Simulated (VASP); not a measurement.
A run of VASP 6.6.1:

INCAR

```
PREC = Normal ; ENCUT = 520
EDIFF = 1E-4 ; ISMEAR = 0
SIGMA = 0.15 ; LREAL = False
LASPH = True ; NELM = 60
ALGO = Fast ; ISIF = 3
LWAVE = False ; LCHARG = False
GGA = PE ; IBRION = 2
NSW = 24 ; EDIFFG = -0.08
```

The input KPOINTS:

```
Automatic mesh
0
Gamma
  6 6 6
```

The input POSCAR:

```
TiSn
1.0
    0.0000000000      2.7634481500      2.7634481500
    2.7634481500      0.0000000000      2.7634481500
    2.7634481500      2.7634481500      0.0000000000
Ti Sn
1 1
Direct
    0.5000000000      0.5000000000      0.5000000000
    0.0000000000      0.0000000000      0.0000000000
```

Potentials or basis: VASP PAW PBE potentials, release 64 (Ti_sv, Sn_d).

Launch:

```bash
$ cat potpaw_PBE.64/Ti_sv/POTCAR potpaw_PBE.64/Sn_d/POTCAR > POTCAR
$ mpirun -np 1 vasp_std > vasp.out
```

Hardware: 1 thread of Intel(R) Xeon(R) Platinum 8488C (Sapphire Rapids), on a shared host.

Question: How long does it take, and how much memory?

Answer: Wall time 18 s on 1 thread of Intel(R) Xeon(R) Platinum 8488C (Sapphire Rapids) (shared host), peak memory 0.14 GiB. Counts: scf iterations 50, k points 16, ion steps 3.
